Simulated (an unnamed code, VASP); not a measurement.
**NiTe2 (1T-NiTe2 monolayer): VASP beside the unnamed code**

Wanted: the spread between two codes on one cell, functional and k mesh. Of the first pair: The structure shown is the start of the unnamed-code relaxation below; VASP solves that cell, so the two are compared at the walk's first step.

Program: the unnamed code. Level of theory: plane waves, with VASP 6.6.1 beside it; PBE. Results are calculated unless marked as measured.

### 1. Starting point

The cell holds 3 atoms: 2 Te and 1 Ni. Its edges and angles: a = 3.780 Å, b = 3.780 Å, c = 28.808 Å, α = 90.0°, β = 90.0°, γ = 120.0°. Vacuum lies along c. The height across the vacuum is the one that the program set for its solve, not the one typed.

### 2. The unnamed code: relaxation, PBE

The unnamed code runs on its default PAW (the set named soft_2) files.

The two programs are compared at the cell with which this relaxation starts, whose forces are those of its first step.

input.yaml

```yaml
crystal:
  lattice:
    - [3.78, 0.0, 0.0]
    - [-1.89, 3.2735760263, 0.0]
    - [0.0, 0.0, 20.5039616611]
  atoms:
    - { symbol: Te, position: [0.6666666667, 0.3333333333, 0.4389395644] }
    - { symbol: Ni, position: [0.0, 0.0, 0.5] }
    - { symbol: Te, position: [0.3333333333, 0.6666666667, 0.5610604356] }
  periodic: [true, true, false]
kpoints:
  mp_grid: { grid: [9, 9, 1] }
hamiltonian:
  xc: pbe
scf:
  occupations: { method: fermi_dirac, width: 0.05 }
relax:
  f_tol: 0.01
  max_steps: 90
  cell: {}
```

Run with:

```sh
$ dft run input.yaml --threads 4 --pin off --max-ram 8192MiB --backend cpu --events-out ev --progress --plain --runs-dir out
```

Numbers of over 12 decimals in the logs are rounded to 6 here.

What it wrote:

```text
Warning: crystal.periodic: the lattice vector that does not repeat stood 0.000° off the slab's normal, 20.504 Å along it as the deck builds it. The run solves the slab on a vector along the normal, 28.808 Å long, with every atom where it was (on the deck's vector they left 18.00 Å outside them, and the widest stretch free of ions among them is 1.25 Å). A fractional position that the run reports is one of the run's ce [...]
crystal.periodic: the lattice vector that does not repeat stood 0.000° off the slab's normal, 20.504 Å along it as the deck builds it. The run solves the slab on a vector along the normal, 28.808 Å long, with every atom where it was (on the deck's vector they left 18.00 Å outside them, and the widest stretch free of ions among them is 1.25 Å). A fractional position that the run reports is one of the run's cell, which [...]
Engine: dft, x86_64-unknown-linux-gnu
Pseudopotentials: kind: paw
Pseudopotential: Te, paw, valence charge 16, recommended cutoff 420 eV (normal), Te.paw
Pseudopotential: Ni, paw, valence charge 18, recommended cutoff 420 eV (normal), Ni.paw
Functional definition: PBE
  parameter kappa = 0.804
  parameter beta = 0.066725
  exchange = pbe_x(kappa = kappa, mu = beta*pi^2/3)
  correlation = pbe_c(beta = beta)
Crystal: 3 atoms, lattice volume = 356.473 Å³
Basis set: ecut = 420 eV, 7033 PW (Γ), exchange–correlation on 54×54×400 points (8 copies of the dense FFT grid, shifted against one another)
Bands: 30, of which v1, the nominal top of the filled ones, is band 25 counted from 1 (24 counted from 0)
Symmetry: 12 space group operations
Space group: P-3m1 (ITA 164), of the structure as read, at distance tolerance 7.1e-5 Å
k-points: 12 of 81
Non-local potential: Te, projectors of the file, l = 0: 2, l = 1: 2, l = 2: 2, l = 3: 2
Non-local potential: Ni, projectors of the file, l = 0: 3, l = 1: 2, l = 2: 3, l = 3: 1
PAW form: soft (Blöchl's): semilocal exchange-correlation on the pseudo side does not see the compensation charge
PAW one-centre angular grid: Te, 590 points (default); XC on 64 Gauss nodes
PAW one-centre angular grid: Ni, 590 points (default); XC on 64 Gauss nodes
Initial density: superposition of atomic densities (neutral atoms: chi_scale 0, normalization atom), corrected by the library's trained network
Initial wavefunctions: pseudopotential atomic-orbital guess
Functional: x = pbe(κ = 0.804, μ = 0.219515), c = pbe(β = 0.066725)
SCF iter   1: F=—  HF=-19799.987548 eV  |F-HF|=—  |Δ(HF+E_count)|=         —  Δρ=3.15e-3  dr2=2.90e-2  ethr=1.77e-3  ⟨swp⟩=15.1  Hψ=2441  notcnv=0
preconditioner: auto → LDOS  [insulator: Δε(μ)=0.208 eV  Ē_g=7.905 eV  σ=0.050 eV  W_gap=0.70  n_scr=36 (ndim 8)  ℏωp=9.2 eV  f_vac=0.772  D(μ)=1.06/eV (n_scr^D=6)  ε∞_Penn≈2.4  β→1.0]
SCF iter   2: F=—  HF=-19799.984476 eV  |F-HF|=—  |Δ(HF+E_count)|=   3.07e-3  Δρ=4.06e-3  dr2=4.53e-2  ethr=5.80e-5  ⟨swp⟩=4.8  Hψ=1154  notcnv=0  defer=1
[...]
Crystal: 3 atoms, lattice volume = 354.770 Å³
iter 1 solved again at ethr=1.13e-6 eV; its pass at ethr=3.10e-3 eV (dr2=5.64e-4 eV) is discarded
SCF iter   1: F=—  HF=-19800.098029 eV  |F-HF|=—  |Δ(HF+E_count)|=         —  Δρ=3.49e-4  dr2=5.24e-4  ethr=1.13e-6  ⟨swp⟩=3.0  Hψ=2208  notcnv=0
preconditioner: auto → LDOS  [insulator: Δε(μ)=0.122 eV  Ē_g=7.646 eV  σ=0.050 eV  W_gap=0.54  n_scr=36 (ndim 8)  ℏωp=9.2 eV  f_vac=0.763  D(μ)=1.97/eV (n_scr^D=8)  ε∞_Penn≈2.5  β→1.0]
SCF iter   2: F=—  HF=-19800.097873 eV  |F-HF|=—  |Δ(HF+E_count)|=   1.56e-4  Δρ=1.14e-4  dr2=3.91e-5  ethr=1.05e-6  ⟨swp⟩=2.3  Hψ=467  notcnv=0
SCF iter   3: F=—  HF=-19800.097963 eV  |F-HF|=—  |Δ(HF+E_count)|=   8.99e-5  Δρ=3.16e-5  dr2=4.69e-6  ethr=7.82e-8  ⟨swp⟩=3.6  Hψ=792  notcnv=0
SCF iter   4: F=—  HF=-19800.097967 eV  |F-HF|=—  |Δ(HF+E_count)|=   4.10e-6  Δρ=8.59e-6  dr2=1.99e-7  ethr=9.39e-9  ⟨swp⟩=2.8  Hψ=654  notcnv=0
SCF iter   5: F=-19800.097968 eV  HF=-19800.097968 eV  |F-HF|=1.54e-7  |Δ(HF+E_count)|=   9.51e-7  Δρ=3.56e-6  dr2=3.94e-8  ethr=3.83e-10  ⟨swp⟩=6.9  Hψ=1627  notcnv=0
SCF 4 converged in 5 iterations: F = -19800.097968 eV  dr2 = 3.94e-8
relax step   4: F+E_penalty+E_count = -19800.09796802 eV  Δ(F+E_penalty+E_count) = -1.030e-3 eV  max|allowed force component| = 5.812e-3 eV/Å  Δτ_max = 0.0024 Å  P = -0.160 N/m  Ω = 354.770 Å³  energy of the carried Pulay correction = +7.398e-5 eV  fix = [c, alpha, beta]  reactions: c -0.000 N/m  (5 SCF iters, dr2 threshold 1.92e-7 eV, accepted)
[...]
relax step   5: F+E_penalty+E_count = -19800.09849999 eV  Δ(F+E_penalty+E_count) = -5.320e-4 eV  max|allowed force component| = 9.550e-4 eV/Å  Δτ_max = 0.0087 Å  P = +0.052 N/m  Ω = 351.989 Å³  energy of the carried Pulay correction = +1.956e-4 eV  fix = [c, alpha, beta]  reactions: c +0.000 N/m  (6 SCF iters, dr2 threshold 4.08e-8 eV, accepted)
[...]
relax step   6: F+E_penalty+E_count = -19800.09850947 eV  Δ(F+E_penalty+E_count) = -9.479e-6 eV  max|allowed force component| = 9.555e-4 eV/Å  Δτ_max = 0.0017 Å  P = +0.004 N/m  Ω = 352.553 Å³  energy of the carried Pulay correction = +1.708e-4 eV  fix = [c, alpha, beta]  reactions: c +0.000 N/m  (5 SCF iters, dr2 threshold 4.39e-9 eV, accepted)
[...]
relax step   7: F+E_penalty+E_count = -19800.09834434 eV  Δ(F+E_penalty+E_count) = +1.651e-4 eV  max|allowed force component| = 9.777e-4 eV/Å  Δτ_max = 0.0000 Å  P = +0.004 N/m  Ω = 352.553 Å³  fix = [c, alpha, beta]  reactions: c +0.000 N/m  stress off target by 3.55e-3 N/m on what of the cell is left free  SCF on the basis re-selected at this cell (its energy is not comparable with the rows above)  (7 SCF iters)
basis re-selected at this cell: Δ(F+E_penalty+E_count) = +1.651e-4 eV, ΔP = -0.001 N/m vs the last step (what re-selecting the basis moved, of the pressure what is left beyond the Pulay correction that the steps carried, after the strain that the cell walked since its last selection, with what the two solves' SCF thresholds leave and, on support functions, any second-order correction that the steps lacked; it is no m [...]
SCF converged after 7 iterations
Free energy (F): -19800.098344 eV
Harris-Foulkes:  -19800.098344 eV  (|F-HF|=6.37e-10)
Internal energy: -19800.083314 eV  (E = F + TS)
E sigma→0 (E₀):  -19800.090829 eV
Entropy (-TS):   -0.015030 eV (-5.010 meV/atom)
Fermi energy:    -4.478738 eV
--- Per-component energies (eV) ---
  E_band       = -1656.533034
  E_kinetic    = 644.338711
  E_local      = -114130.322650  (includes V_loc(G=0)·N_el)
  E_nonlocal   = 16.109183
  E_hartree    = 56709.436162
  E_xc         = -332.973089
  E_vxc        = -317.067970  (∫ρ·V_xc dr)
  E_paw        = -10956.230563  (= ΣΔE_a)
  E_vpaw       = -1288.462863  (= ΣTr[D̂ρ^β])
  E_aug_tail   = 0.000109  (compensation charges beyond the density's cutoff)
  E_ewald      = 48249.558824
  E_smearing   = -0.015030  (= −TS)
  E_closure    = 0.000000  (closes the sum)
  Σ components = -19800.098344   (vs F -19800.098344, Δ=0.00e0)
--- Forces (eV/Å), atoms counted from 1 ---
  atom   1  Te     0.00000000     0.00000000    -0.00097767
  atom   2  Ni    -0.00000000    -0.00000000     0.00000000
  atom   3  Te     0.00000000    -0.00000000     0.00097767
  max |Σ_I F_I| component: 2.89e-19 eV/Å
--- 2D stress c σ (N/m, compression-positive) ---
        0.003549      -0.000000       0.000000
        0.000000       0.003549      -0.000000
        0.000000      -0.000000       0.000000
  P = ½ c Tr σ = 0.0035 N/m
--- Relaxed structure (6 steps of the walk, 6 accepted, 1 SCFs on fresh bases) ---
  F+E_penalty+E_count = -19800.09834434 eV   max|allowed force component| = 9.777e-4 eV/Å   (the final SCF, on the basis selected at the relaxed cell)
  cell:  # Å, volume = 352.5527 Å³
    - [3.759159, 0, 0]
    - [-1.879580, 3.255527, 0]
    - [0, 0, 28.807923]
  atoms:
    - { symbol: Te, position: [0.666667, 0.333333, 0.307777] }
    - { symbol: Ni, position: [0, 0, 0.355874] }
    - { symbol: Te, position: [0.333333, 0.666667, 0.403971] }
```

The job ended after 20 s (4 threads of Intel Xeon Platinum 8375C at 2.90GHz (Ice Lake), shared host; peak memory 0.87 GiB).

The column dr2 measures how far the density is from self-consistency, as an energy; F and HF (Harris–Foulkes) agree once it is small.

### 3. VASP: single point, PBE, start cell, pair 1

The same cell, functional, mesh and smearing now go to VASP, with its own data sets.

Lines of VASP's logs that name or quote its potential files are left out.

INCAR

```
SYSTEM = NiTe2
PREC = Accurate
ENCUT = 520
EDIFF = 1E-06
NELM = 120
ISMEAR = -1
SIGMA = 0.05
LREAL = .FALSE.
ALGO = Normal
GGA = PE
NBANDS = 17
LASPH = .TRUE.
LORBIT = 11
LWAVE = .FALSE.
LCHARG = .FALSE.
ISIF = 2
LDIPOL = .TRUE.
IDIPOL = 3
DIPOL = 0.5 0.5 0.356
LVHAR = .TRUE.
GGA_COMPAT = .FALSE.
NELMDL = -8
```

POSCAR

```
NiTe2
1.0
    3.7800000000      0.0000000000      0.0000000000
   -1.8900000000      3.2735760000      0.0000000000
    0.0000000000      0.0000000000     28.8079230000
Te Ni
2 1
Direct
    0.6666666667      0.3333333333      0.3124140536
    0.3333333333      0.6666666667      0.3993332668
    0.0000000000      0.0000000000      0.3558736602
```

KPOINTS

```
Automatic mesh
0
Gamma
9 9 1
0 0 0
```

The projector-augmented-wave data sets are Te and Ni (PBE family, release 64).

Run with:

```sh
$ mpirun -np 1 vasp_std
```

What it wrote:

```text
[banner, memory and clock lines left out]
running    1 mpi-ranks, on    1 nodes
 distrk:  each k-point on    1 cores,    1 groups
 distr:  one band on    1 cores,    1 groups

 POSCAR found type information on POSCAR TeNi
 POSCAR found :  2 types and       3 ions
 LDA part: xc-table for (Slater+PW92), standard interpolation
 POSCAR, INCAR and KPOINTS ok, starting setup
 FFT: planning ... GRIDC
 FFT: planning ... GRID_SOFT
 FFT: planning ... GRID
 WAVECAR not read
 entering main loop
       N       E                     dE             d eps       ncg     rms          rms(c)
DAV:   1     0.137735485592E+03    0.13774E+03   -0.67572E+03   408   0.902E+02
DAV:   2    -0.534837552798E-01   -0.13779E+03   -0.13311E+03   520   0.203E+02
DAV:   3    -0.128975666558E+02   -0.12844E+02   -0.12650E+02   538   0.652E+01
DAV:   4    -0.132693771812E+02   -0.37181E+00   -0.37169E+00   660   0.121E+01
DAV:   5    -0.132741278950E+02   -0.47507E-02   -0.47506E-02   647   0.119E+00
DAV:   6    -0.132742657741E+02   -0.13788E-03   -0.13788E-03   644   0.136E-01
DAV:   7    -0.132742702037E+02   -0.44296E-05   -0.44295E-05   672   0.221E-02
DAV:   8    -0.132742703690E+02   -0.16529E-06   -0.16511E-06   524   0.327E-03    0.146E+01
DAV:   9    -0.176655239581E+02   -0.43913E+01   -0.49042E+01   429   0.127E+02    0.233E+01
DAV:  10    -0.127046672800E+02    0.49609E+01   -0.78318E+00   504   0.638E+01    0.833E+00
DAV:  11    -0.126969669091E+02    0.77004E-02   -0.82716E+00   590   0.568E+01    0.873E+00
DAV:  12    -0.121104803952E+02    0.58649E+00   -0.24410E+00   470   0.262E+01    0.182E+00
DAV:  13    -0.121187670152E+02   -0.82866E-02   -0.19387E-01   553   0.525E+00    0.178E+00
DAV:  14    -0.121093913920E+02    0.93756E-02   -0.36836E-02   548   0.334E+00    0.746E-01
[...]
DAV:  21    -0.121088934737E+02   -0.72209E-04   -0.77953E-06   458   0.241E-02    0.930E-03
DAV:  22    -0.121089114264E+02   -0.17953E-04   -0.22509E-06   430   0.173E-02    0.497E-03
DAV:  23    -0.121089267513E+02   -0.15325E-04   -0.15497E-06   367   0.559E-03    0.397E-03
DAV:  24    -0.121089345431E+02   -0.77918E-05   -0.63886E-07   419   0.106E-02    0.141E-03
DAV:  25    -0.121089382907E+02   -0.37475E-05   -0.19717E-07   437   0.274E-03    0.171E-03
DAV:  26    -0.121089414864E+02   -0.31958E-05   -0.10105E-07   400   0.487E-03    0.623E-04
DAV:  27    -0.121089428274E+02   -0.13410E-05   -0.40980E-08   426   0.869E-04    0.951E-04
DAV:  28    -0.121089435292E+02   -0.70181E-06   -0.21753E-08   416   0.185E-03
   1 F= -.12108944E+02 E0= -.12103392E+02  d E =-.111029E-01
```

(Continued in part 2 of 2.)

[Lines on the potential files, build, host, timing and source positions are cut from VASP's logs without a mark.]

[Logs are printed without paths, hosts, clocks, repeated set-up lines and the standing remarks that a program may print on its own settings, such as how far it seeks lower states.]

[Hosts, paths, dates, database ids (printed as entryN), source tags and the programs' standing remarks are cut or masked in the printed files.]

[VASP runs that did not converge can be left out without a line of their own.]
